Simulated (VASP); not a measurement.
VASP input:

POSCAR:
```
HfN
1
    0.0000000000     2.2600000000     2.2600000000
    2.2600000000     0.0000000000     2.2600000000
    2.2600000000     2.2600000000     0.0000000000
Hf N
1 1
Cartesian
  0.0000000000   0.0000000000   0.0000000000
  0.5000000000   0.5000000000   0.5000000000
```

**KPOINTS**
```
Automatic mesh
0
Gamma
11 11 11
0 0 0
```

**INCAR**
```
SYSTEM = HfN
PREC = Accurate
ENCUT = 520
EDIFF = 1E-6
NELM = 100
ALGO = Normal
LREAL = .FALSE.
LASPH = .TRUE.
ISMEAR = 1
SIGMA = 0.1
GGA = PE
LMAXMIX = 6
LWAVE = .FALSE.
LCHARG = .FALSE.
ISIF = 2
```

POTCAR, in this order: Hf_pv N (PBE.64 set). Program: vasp_std.

Output of the run:

standard output:
```
 POSCAR found type information on POSCAR HfN
 POSCAR found :  2 types and       2 ions
 Reading from existing POTCAR
 Reading from existing POTCAR
 LDA part: xc-table for (Slater+PW92), standard interpolation

 -----------------------------------------------------------------------------
|                                                                             |
|           W    W    AA    RRRRR   N    N  II  N    N   GGGG   !!!           |
|           W    W   A  A   R    R  NN   N  II  NN   N  G    G  !!!           |
|           W    W  A    A  R    R  N N  N  II  N N  N  G       !!!           |
|           W WW W  AAAAAA  RRRRR   N  N N  II  N  N N  G  GGG   !            |
|           WW  WW  A    A  R   R   N   NN  II  N   NN  G    G                |
|           W    W  A    A  R    R  N    N  II  N    N   GGGG   !!!           |
|                                                                             |
|     The distance between some ions is very small. Please check the          |
|     nearest-neighbor list in the OUTCAR file.                               |
|     I HOPE YOU KNOW WHAT YOU ARE DOING!                                     |
|                                                                             |
 -----------------------------------------------------------------------------

 POSCAR, INCAR and KPOINTS ok, starting setup
 WAVECAR not read
 entering main loop
       N       E                     dE             d eps       ncg     rms          rms(c)
DAV:   1     0.148517794052E+03    0.14852E+03   -0.91611E+03  3268   0.131E+03
DAV:   2     0.782443668567E+02   -0.70273E+02   -0.66006E+02  3822   0.301E+02
DAV:   3     0.755679619556E+02   -0.26764E+01   -0.26548E+01  3872   0.536E+01
DAV:   4     0.755467507415E+02   -0.21211E-01   -0.21195E-01  3670   0.540E+00
DAV:   5     0.755464944041E+02   -0.25634E-03   -0.25631E-03  3936   0.547E-01    0.484E+02
DAV:   6     0.810863157571E+02    0.55398E+01   -0.14322E+01  3827   0.455E+01    0.188E+02
DAV:   7     0.811025403448E+02    0.16225E-01   -0.24733E+00  3722   0.189E+01    0.439E+01
DAV:   8     0.810754511667E+02   -0.27089E-01   -0.10493E-01  3920   0.410E+00    0.536E+00
DAV:   9     0.810731682022E+02   -0.22830E-02   -0.17923E-02  3925   0.161E+00    0.156E+00
DAV:  10     0.810730116228E+02   -0.15658E-03   -0.73315E-04  3708   0.350E-01    0.684E-01
DAV:  11     0.810729708944E+02   -0.40728E-04   -0.37865E-05  3995   0.713E-02    0.123E-01
DAV:  12     0.810729700234E+02   -0.87099E-06   -0.29285E-06  3440   0.214E-02
   1 F= 0.81072970E+02 E0= 0.81073551E+02  d E =-.174172E-02
```

OUTCAR:
```
------------------------ aborting loop because EDIFF is reached ----------------------------------------
  FORCE on cell =-STRESS in cart. coord.  units (eV):
  Direction    XX          YY          ZZ          XY          YZ          ZX
  --------------------------------------------------------------------------------------
  Total      129.2121550    129.2121550    129.2121550    128.2121718    128.2121718    128.2121718
  in kB     8967.2368085   8967.2368085   8967.2368085   8897.8386511   8897.8386511   8897.8386511
  external PRESSURE =    8967.2368085 kB  Pullay stress =       0.0000000 kB
  volume of cell :       23.09
      direct lattice vectors                 reciprocal lattice vectors
     0.000000000  2.260000000  2.260000000    -0.221238938  0.221238938  0.221238938
     2.260000000  0.000000000  2.260000000     0.221238938 -0.221238938  0.221238938
     2.260000000  2.260000000  0.000000000     0.221238938  0.221238938 -0.221238938
 POSITION                                       TOTAL-FORCE (eV/Angst)
 -----------------------------------------------------------------------------------
      0.00000      0.00000      0.00000      -254.708192   -254.708192   -254.708192
      0.50000      0.50000      0.50000       254.708192    254.708192    254.708192
 -----------------------------------------------------------------------------------
    total drift:                               -0.000816     -0.000816     -0.000816
  FREE ENERGIE OF THE ION-ELECTRON SYSTEM (eV)
  ---------------------------------------------------
  free  energy   TOTEN  =        81.0729700234 eV

  energy  without entropy=       81.0747117463  energy(sigma->0) =       81.07355060
```
(Selected blocks of OUTCAR.)

Q: Read input and log: which fault does this run have?
(A) MAGMOM holds more values than there are atoms
(B) EDIFFG is positive, so the stop tests the energy change and not the forces
(C) NBANDS is too small to hold all electrons
(D) fractional coordinates stand under the word Cartesian

A: D, fractional coordinates stand under the word Cartesian. The run ends without an error. Against the sound run, the energy per atom (σ→0) goes up by 51.411 eV/atom; the pressure rises by 894.02 GPa; the largest force increases by 441.168 eV/Å.

To mend it, correct POSCAR.
### POSCAR
```
HfN
1
    0.0000000000     2.2600000000     2.2600000000
    2.2600000000     0.0000000000     2.2600000000
    2.2600000000     2.2600000000     0.0000000000
Hf N
1 1
Direct
  0.0000000000   0.0000000000   0.0000000000
  0.5000000000   0.5000000000   0.5000000000
```
The mended run (PBE GGA, plane waves, VASP's PBE PAW potentials (set 64)) converges, and its OSZICAR ends with
```
   1 F= -.21749305E+02 E0= -.21749309E+02  d E =0.129098E-04
```

The compound is HfN in the rock salt structure. The cell was not relaxed at this level, atoms are displaced from their ideal sites. The electron count is odd and the run is not spin-polarised, which forces a metal.
